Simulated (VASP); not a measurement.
Input:

```
CoSi2
1.0
    0.00000     2.65582     2.65582
    2.65582     0.00000     2.65582
    2.65582     2.65582     0.00000
Co Si
1 2
Direct
  0.00000   0.00000   0.00000
  0.25000   0.25000   0.25000
  0.75000   0.75000   0.75000
```

Method: PBEsol GGA, VASP's PBE PAW potentials (set 64) (plane waves; VASP). Numerical set-up: 480 eV cut-off, 14×14×14 Γ-centred mesh, first-order Methfessel-Paxton smearing of 0.10 eV, potentials Co Si.

Stress in GPa, positive for a compressed cell; the cube axes lie along x, y and z, and the ions stay on their sites.

```tsv
strain	σxx	σyy	σzz
none	0.14	0.14	0.14
εxx = +0.5 %, εyy = +0.5 %	-1.94	-1.94	-1.44
εxx = -0.5 %, εyy = -0.5 %	2.31	2.31	1.80
εxx = +1.0 %, εyy = +1.0 %	-3.91	-3.91	-2.93
εxx = -1.0 %, εyy = -1.0 %	4.60	4.60	3.56
εxx = -1.5 %, εyy = -1.5 %	7.01	7.01	5.39
```

**Question.** Fit C11 and C12 to these rows, and predict the stress for εxx = -2.0 %, εyy = -2.0 %.

**Answer.** Least squares on Δσ_i = −C11 ε_i − C12 (ε_j + ε_k) over all components shown gives C11 = 273 GPa and C12 = 168 GPa, and so σxx, σyy, σzz = 8.96, 8.96, 6.87 GPa. The run gave 9.54, 9.54, 7.30 GPa; the difference holds the non-linear terms and numerical noise.

Left out are shears, moved atoms, failed runs and, from the fit, strains over 2.5 %.

The compound is CoSi2 in the fluorite structure. The run is not spin-polarised, so no magnetic state was tried. The electron count is odd and the run is not spin-polarised, which forces a metal.
